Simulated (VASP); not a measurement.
# AlICl₂: screened Coulomb integrals of an active space by constrained RPA, by functional

AlICl₂, molecule in box, 4 atoms in the cell.

| Functional | Screened Coulomb integral, mean over all pairs of target states (eV) | Bare Coulomb integral, mean over all pairs (eV) | Screened exchange between different states, mean (eV) | Bare exchange between different states, mean (eV) | Time (s) |
|---|---|---|---|---|---|
| PBE | 5.64 | 6.94 | 0.12 | 0.17 | 117 |
| LDA | 5.67 | 6.99 | 0.12 | 0.17 | 134 |

## Input of the first row

INCAR.step1:
```
SYSTEM = AlICl2
ALGO = Normal ; EDIFF = 1E-7
ENCUT = 350 ; GGA = PE
ISMEAR = -1 ; LASPH = .True.
LCHARG = .False. ; LWAVE = .True.
NELM = 150 ; PREC = Accurate
SIGMA = 0.02
```

INCAR.step2, as INCAR.step1 but for:
```
- NELM = 150
+ LOPTICS = .True.
+ NBANDS = 518
+ NELM = 40
+ NELMIN = 12
```

INCAR.step3:
```
SYSTEM = AlICl2
ALGO = CRPA ; ENCUT = 350
ENCUTGW = 80 ; GGA = PE
ISMEAR = -1 ; LASPH = .True.
LCHARG = .False. ; LOCALIZED_BASIS = BLOCH
LWAVE = .False. ; NBANDS = 520
NCRPA_BANDS = 12 13 ; NTARGET_STATES = 12 13
PREC = Accurate ; PRECFOCK = Fast
SIGMA = 0.02
```

KPOINTS:
```
k-points
0
Gamma
  1 1 1
```

POSCAR:
```
AlICl2
1.0
   11.2400000000      0.0000000000      0.0000000000
    0.0000000000     12.3400000000      0.0000000000
    0.0000000000      0.0000000000     12.1300000000
Cl Al I
2 1 1
Direct
    0.5994750900      0.5730226900      0.6288582000
    0.5733718900      0.3646434400      0.4252638100
    0.5304982200      0.5189222000      0.4801607600
    0.4005249100      0.6353565600      0.3711418000
```

Commands (each step's output is kept before the next begins):
```
cat potpaw_PBE.64/Cl_GW/POTCAR potpaw_PBE.64/Al_GW/POTCAR potpaw_PBE.64/I_GW/POTCAR > POTCAR
cp INCAR.step1 INCAR
mpirun -np 8 vasp_std > vasp.out
cp INCAR.step2 INCAR
mpirun -np 8 vasp_std > vasp.out
cp INCAR.step3 INCAR
mpirun -np 8 vasp_std > vasp.out
```

Changes of the last row against the first:
```
(all steps)
- GGA = PE
+ GGA = CA
- cat potpaw_PBE.64/Cl_GW/POTCAR potpaw_PBE.64/Al_GW/POTCAR potpaw_PBE.64/I_GW/POTCAR > POTCAR
+ cat potpaw_LDA.64/Cl_GW/POTCAR potpaw_LDA.64/Al_GW/POTCAR potpaw_LDA.64/I_GW/POTCAR > POTCAR
```

VASP 6.6.1 took 117 s on 8 cores (Intel Xeon Platinum 8488C (Sapphire Rapids)), a shared host.
